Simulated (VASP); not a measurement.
Level of theory: PBEsol GGA, VASP's PBE PAW potentials (set 64) (plane waves; VASP).

Input for VASP

**POSCAR**
```
Ba(MgP)2
1
    4.3524286781     0.0000000000     0.0000000000
   -2.1762143391     3.7693141941     0.0000000000
    0.0000000000     0.0000000000     7.5225733596
Ba Mg P
1 2 2
Direct
  0.0000000000   0.0000000000   0.0000000000
  0.6666670000   0.3333330000   0.3766144679
  0.3333330000   0.6666670000   0.6233855321
  0.6666670000   0.3333330000   0.7253891351
  0.3333330000   0.6666670000   0.2746108649
```

### KPOINTS
```
k-points along high-symmetry lines
10
Line-mode
Reciprocal
  0.000000   0.000000   0.000000 ! GAMMA
  0.500000   0.000000   0.000000 ! M

  0.500000   0.000000   0.000000 ! M
  0.333333   0.333333   0.000000 ! K

  0.333333   0.333333   0.000000 ! K
  0.000000   0.000000   0.000000 ! GAMMA

  0.000000   0.000000   0.000000 ! GAMMA
  0.000000   0.000000   0.500000 ! A

  0.000000   0.000000   0.500000 ! A
  0.500000   0.000000   0.500000 ! L

  0.500000   0.000000   0.500000 ! L
  0.333333   0.333333   0.500000 ! H

  0.333333   0.333333   0.500000 ! H
  0.000000   0.000000   0.500000 ! A

  0.500000   0.000000   0.500000 ! L
  0.500000   0.000000   0.000000 ! M

  0.333333   0.333333   0.500000 ! H
  0.333333   0.333333   0.000000 ! K
```

### INCAR
```
SYSTEM = Ba(MgP)2
PREC = Accurate
ENCUT = 400
EDIFF = 1E-7
NELM = 100
ALGO = Normal
LREAL = .FALSE.
LASPH = .TRUE.
ISMEAR = 0
SIGMA = 0.05
GGA = PS
LMAXMIX = 4
LWAVE = .FALSE.
LCHARG = .FALSE.
LORBIT = 11
ICHARG = 11
```

POTCAR, in this order: Ba_sv Mg P (PBE.64 set). Program: vasp_std. Read from the step before: CHGCAR.

Output of the run:

**OUTCAR**
```
 ion  position               nearest neighbor table
   1  0.000  0.000  0.000-   4 3.25   5 3.25   4 3.25   5 3.25   4 3.25   5 3.25   2 3.79   3 3.79
                             3 3.79   2 3.79   2 3.79   3 3.79
   2  0.667  0.333  0.377-   4 2.62   5 2.63   5 2.63   5 2.63   3 3.12   3 3.12   3 3.12   1 3.79
                             1 3.79   1 3.79
   3  0.333  0.667  0.623-   5 2.62   4 2.63   4 2.63   4 2.63   2 3.12   2 3.12   2 3.12   1 3.79
                             1 3.79   1 3.79
   4  0.667  0.333  0.725-   2 2.62   3 2.63   3 2.63   3 2.63   1 3.25   1 3.25   1 3.25
   5  0.333  0.667  0.275-   3 2.62   2 2.63   2 2.63   2 2.63   1 3.25   1 3.25   1 3.25
  LATTYP: Found a hexagonal cell.
 ALAT       =     4.3524286781
 C/A-ratio  =     1.7283622354
 Subroutine PRICEL returns:
 Original cell was already a primitive cell.
 Subroutine GETGRP returns: Found 12 space group operations
The static configuration has the point symmetry D_3d.
The dynamic configuration has the point symmetry D_3d.
 Subroutine INISYM returns: Found 12 space group operations
   k-points           NKPTS =     90   k-points in BZ     NKDIM =     90   number of bands    NBANDS=     16
   number of dos      NEDOS =    301   number of ions     NIONS =      5
   total plane-waves  NPLWV =  39200
   dimension x,y,z NGX =    28 NGY =   28 NGZ =   50
   dimension x,y,z NGXF=    56 NGYF=   56 NGZF=  100
   ions per type =               1   2   2
   PREC   = accura    normal or accurate (medium, high low for compatibility)
   ISTART =      0    job   : 0-new  1-cont  2-samecut
   ICHARG =     11    charge: 1-file 2-atom 10-const
   ISPIN  =      1    spin polarized calculation?
   LNONCOLLINEAR =      F non collinear calculations
   LSORBIT =      F    spin-orbit coupling
   INIWAV =      1    electr: 0-lowe 1-rand  2-diag
   ENCUT  =  400.0 eV  29.40 Ry    5.42 a.u.   7.10  7.10 12.27*2*pi/ulx,y,z
   NELM   =    100;   NELMIN=  2; NELMDL= -5     # of ELM steps
   EDIFF  = 0.1E-06   stopping-criterion for ELM
   LREAL  =      F    real-space projection
   NLSPLINE    = F    spline interpolate recip. space projectors
   LMAXMIX     =    4 max onsite mixed and CHGCAR
   VOSKOWN=      0    Vosko Wilk Nusair interpolation
   EDIFFG = 0.1E-05   stopping-criterion for IOM
   NSW    =      0    number of steps for IOM
   NBLOCK =      1;   KBLOCK =      1    inner block; outer block
   IBRION =     -1    ionic relax: 0-MD 1-quasi-New 2-CG
   NFREE  =      0    steps in history (QN), initial steepest desc. (CG)
   ISIF   =      2    stress and relaxation
   ISYM   =      2    0-nonsym 1-usesym 2-fastsym
   TEIN   =    0.0    initial temperature
   TEBEG  =    0.0;   TEEND  =   0.0 temperature during run
   SMASS  =  -3.00    Nose mass-parameter (am)
   PSTRESS=    0.0 pullay stress
   NELECT =      24.0000    total number of electrons
   EFERMI =   0.00;   METHOD = LEGACY
   ISMEAR =     0;   SIGMA  =   0.05  broadening in eV -4-tet -1-fermi 0-gaus
   IALGO  =     38    algorithm
   LDIAG  =      T    sub-space diagonalisation (order eigenvalues)
   IMIX   =      4    mixing-type and parameters
     AMIX     =   0.40;   BMIX     =  1.00
     AMIX_MAG =   1.60;   BMIX_MAG =  1.00
     AMIN     =   0.10
   GGA     = PS    functional components
   VOSKOWN =     0    Vosko Wilk Nusair interpolation
   LHFCALC =     F    Hartree Fock is set to
   LHFONE  =     F    Hartree Fock one center treatment
   AEXX    =    0.0000 exact exchange contribution
   IVDW    =     0    specifies the selected vdW correction
   LEPSILON=     F    determine dielectric tensor
   LRPA    =     F    only Hartree local field effects (RPA)
  energy-cutoff  :      400.00
  volume of cell :      123.41
      direct lattice vectors                 reciprocal lattice vectors
     4.352428678  0.000000000  0.000000000     0.229756780  0.132650125  0.000000000
    -2.176214339  3.769314194  0.000000000     0.000000000  0.265300251  0.000000000
     0.000000000  0.000000000  7.522573360     0.000000000  0.000000000  0.132933233
 k-point     1 :   0.0000 0.0000 0.0000  plane waves:    2251
 k-point     2 :   0.0556 0.0000 0.0000  plane waves:    2251
 k-point     3 :   0.1111 0.0000 0.0000  plane waves:    2223
...
```

File OSZICAR:
```
       N       E                     dE             d eps       ncg     rms          rms(c)
DAV:   1     0.966613473115E+02    0.96661E+02   -0.83984E+03  2880   0.101E+03
DAV:   2    -0.141265523561E+02   -0.11079E+03   -0.10906E+03  3992   0.174E+02
DAV:   3    -0.210569973284E+02   -0.69304E+01   -0.67150E+01  3960   0.476E+01
DAV:   4    -0.211989802698E+02   -0.14198E+00   -0.14196E+00  4248   0.690E+00
DAV:   5    -0.212031781405E+02   -0.41979E-02   -0.41978E-02  4368   0.826E-01
DAV:   6    -0.212032010236E+02   -0.22883E-04   -0.22883E-04  4232   0.710E-02
DAV:   7    -0.212032012575E+02   -0.23398E-06   -0.23392E-06  4304   0.632E-03
DAV:   8    -0.212032012592E+02   -0.16528E-08   -0.17037E-08  3232   0.601E-04
   1 F= -.21203201E+02 E0= -.21203201E+02  d E =-.475023E-20
```

### OUTCAR
```
 val. band max:        2.7600759286   @ k =   0.0000   0.0000   0.0000

 cond. band min:       3.7958637918   @ k =   0.5000   0.0000   0.0000



 k-point     1 :       0.0000    0.0000    0.0000
  band No.  band energies     occupation
      1     -24.1499      2.00000
      2      -9.7258      2.00000
      3      -9.2067      2.00000
      4      -9.2067      2.00000
      5      -6.8538      2.00000
      6      -5.5160      2.00000
      7      -0.5798      2.00000
      8       1.8850      2.00000
      9       1.8850      2.00000
     10       2.7398      2.00000
     11       2.7601      2.00000
     12       2.7601      2.00000
     13       4.6419      0.00000
     14       5.4226      0.00000
     15       5.4249      0.00000
     16       6.1739      0.00000

 k-point     2 :       0.0556    0.0000    0.0000
  band No.  band energies     occupation
      1     -24.1485      2.00000
      2      -9.7177      2.00000
      3      -9.2317      2.00000
      4      -9.2108      2.00000
      5      -6.8252      2.00000
      6      -5.5216      2.00000
      7      -0.5441      2.00000
      8       1.7960      2.00000
      9       1.8777      2.00000
     10       2.5559      2.00000
     11       2.6996      2.00000
     12       2.7198      2.00000
     13       4.7252      0.00000
     14       5.4409      0.00000
     15       5.5606      0.00000
     16       6.2200      0.00000

 k-point     3 :       0.1111    0.0000    0.0000
  band No.  band energies     occupation
      1     -24.1446      2.00000
      2      -9.6943      2.00000
      3      -9.3010      2.00000
      4      -9.2224      2.00000
      5      -6.7438      2.00000
      6      -5.5378      2.00000
      7      -0.4423      2.00000
      8       1.5603      2.00000
      9       1.8559      2.00000
     10       2.1062      2.00000
     11       2.5831      2.00000
     12       2.6111      2.00000
     13       4.8741      0.00000
     14       5.3726      0.00000
...
```

The density is held fixed in this step, so its total energy and stress have no physical meaning. Unless said otherwise, spin-orbit coupling is left out, though it shifts the bands of the heavy elements here.

The structure comes from a computed database's BaMg2P2 entry (P-3m1); how it stands against other phases isn't given here. It was relaxed first.
